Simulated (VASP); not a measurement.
These are PW91 GGA, VASP's PBE PAW potentials (set 64) (plane waves; VASP) settings.

The input files of a VASP run:

File POSCAR:
```
Mg2Si
1
   -0.0000000000     3.1794930741     3.1794930741
    3.1794930741    -0.0000000000     3.1794930741
    3.1794930741     3.1794930741     0.0000000000
Mg Si
2 1
Direct
  0.2500000000   0.2500000000   0.2500000000
  0.7500000000   0.7500000000   0.7500000000
  0.0000000000   1.0000000000   1.0000000000
```

INCAR:
```
ALGO  =  Normal
EDIFF  =  1E-7
ENCUT  =  520
GGA  =  91
ICHARG  =  11
ISMEAR  =  0
LASPH  =  .True.
LCHARG  =  .False.
LORBIT  =  11
LREAL  =  .False.
LWAVE  =  .False.
NELM  =  100
PREC  =  Accurate
SIGMA  =  0.05
SYSTEM  =  Mg2Si
```

**KPOINTS**
```
k-points along high-symmetry lines
15
Line-mode
Reciprocal
  0.000000   0.000000   0.000000 ! GAMMA
  0.500000   0.000000   0.500000 ! X

  0.500000   0.000000   0.500000 ! X
  0.625000   0.250000   0.625000 ! U

  0.375000   0.375000   0.750000 ! K
  0.000000   0.000000   0.000000 ! GAMMA

  0.000000   0.000000   0.000000 ! GAMMA
  0.500000   0.500000   0.500000 ! L

  0.500000   0.500000   0.500000 ! L
  0.500000   0.250000   0.750000 ! W

  0.500000   0.250000   0.750000 ! W
  0.500000   0.000000   0.500000 ! X
```

POTCAR, in this order: Mg Si (PBE.64 set). Program: vasp_std. Read from the step before: CHGCAR.

What will the output report for the number of k-points along the path (NKPTS, repeated endpoints included), largest plane-wave count, number of space-group operations, FFT grid (NGX, NGY, NGZ)?

```
Item                                          Result
--------------------------------------  ------------
number of k-points (NKPTS)                        90
largest plane-wave count                        1763
number of space-group operations                  48
FFT grid (NGX, NGY, NGZ)                36 × 36 × 36
```

The compound is Mg2Si in the antifluorite structure. It was relaxed first.
